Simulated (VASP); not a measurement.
Level of theory: AM05 GGA, VASP's PBE PAW potentials (set 64) (plane waves; VASP).

VASP ran on this input.

**INCAR**
```
ALGO  =  Normal
EDIFF  =  1E-7
ENCUT  =  520
GGA  =  AM
ICHARG  =  11
ISMEAR  =  0
ISPIN  =  2
LASPH  =  .True.
LCHARG  =  .False.
LMAXMIX  =  4
LORBIT  =  11
LREAL  =  .False.
LWAVE  =  .False.
MAGMOM  =  0.6
NELM  =  100
PREC  =  Accurate
SIGMA  =  0.05
SYSTEM  =  Ni
```

### POSCAR
```
Ni
2.4446970
  0.0000000000   0.7071066415   0.7071066415
  0.7071066415   0.0000000000   0.7071066415
  0.7071066415   0.7071066415   0.0000000000
Ni
1
Direct
  0.0000000000   0.0000000000   0.0000000000
```

KPOINTS:
```
k-points along high-symmetry lines
15
Line-mode
Reciprocal
  0.000000   0.000000   0.000000 ! GAMMA
  0.500000   0.000000   0.500000 ! X

  0.500000   0.000000   0.500000 ! X
  0.625000   0.250000   0.625000 ! U

  0.375000   0.375000   0.750000 ! K
  0.000000   0.000000   0.000000 ! GAMMA

  0.000000   0.000000   0.000000 ! GAMMA
  0.500000   0.500000   0.500000 ! L

  0.500000   0.500000   0.500000 ! L
  0.500000   0.250000   0.750000 ! W

  0.500000   0.250000   0.750000 ! W
  0.500000   0.000000   0.500000 ! X
```

POTCAR, in this order: Ni (PBE.64 set). Program: vasp_std. Read from the step before: CHGCAR.

What VASP printed:

### OSZICAR
```
       N       E                     dE             d eps       ncg     rms          rms(c)
DAV:   1     0.233881403434E+02    0.23388E+02   -0.49612E+03  3296   0.148E+03
DAV:   2    -0.584116825203E+01   -0.29229E+02   -0.27998E+02  3267   0.170E+02
DAV:   3    -0.628038293588E+01   -0.43921E+00   -0.43809E+00  3996   0.270E+01
DAV:   4    -0.628390413917E+01   -0.35212E-02   -0.35203E-02  3953   0.195E+00
DAV:   5    -0.628398155471E+01   -0.77416E-04   -0.77413E-04  3935   0.230E-01
DAV:   6    -0.628398415503E+01   -0.26003E-05   -0.26007E-05  4234   0.345E-02
DAV:   7    -0.628398420336E+01   -0.48330E-07   -0.47851E-07  3491   0.370E-03
   1 F= -.62839842E+01 E0= -.62822228E+01  d E =-.352290E-02  mag=     0.6009
```

### OUTCAR
```



 magnetization (x)

# of ion       s       p       d       tot
------------------------------------------
    1       -0.006  -0.018   0.826   0.803
```
(Selected blocks of OUTCAR.)

### OUTCAR
```
 val. band max:       10.0145846958   @ k =   0.5000   0.3750   0.6250

 cond. band min:      10.0155897782   @ k =   0.5000   0.3571   0.6429



 spin component 1

 k-point     1 :       0.0000    0.0000    0.0000
  band No.  band energies     occupation
      1       0.5224      1.00000
      2       7.4000      1.00000
      3       7.4000      1.00000
      4       7.4000      1.00000
      5       8.6416      1.00000
      6       8.6416      1.00000
      7      34.0031      0.00000
      8      38.3278      0.00000
      9      38.3278      0.00000

 k-point     2 :       0.0357    0.0000    0.0357
  band No.  band energies     occupation
      1       0.5917      1.00000
      2       7.3736      1.00000
      3       7.4201      1.00000
      4       7.4201      1.00000
      5       8.6173      1.00000
      6       8.6509      1.00000
      7      33.8672      0.00000
      8      37.7151      0.00000
      9      37.7314      0.00000

 k-point     3 :       0.0714    0.0000    0.0714
  band No.  band energies     occupation
      1       0.7982      1.00000
      2       7.2962      1.00000
      3       7.4802      1.00000
      4       7.4802      1.00000
      5       8.5465      1.00000
      6       8.6785      1.00000
      7      33.5145      0.00000
      8      36.4889      0.00000
      9      36.4893      0.00000

 k-point     4 :       0.1071    0.0000    0.1071
  band No.  band energies     occupation
      1       1.1372      1.00000
      2       7.1725      1.00000
      3       7.5791      1.00000
      4       7.5791      1.00000
      5       8.4358      1.00000
      6       8.7229      1.00000
      7      33.0520      0.00000
      8      35.1188      0.00000
      9      35.1188      0.00000

 k-point     5 :       0.1429    0.0000    0.1429
  band No.  band energies     occupation
      1       1.5993      1.00000
      2       7.0104      1.00000
...
```

The density is held fixed in this step, so its total energy and stress have no physical meaning. The occupations and the site moment of 0.803 come from k-points along the path only, not from a mesh over the whole zone, so that moment isn't nickel's; the cell's moment of 0.6009 μB belongs to the fixed density. Nickel is a metal, and the two band edges printed don't mark a gap.

The compound is Ni in the fcc structure. It was relaxed first, which changed the volume by -5 %.
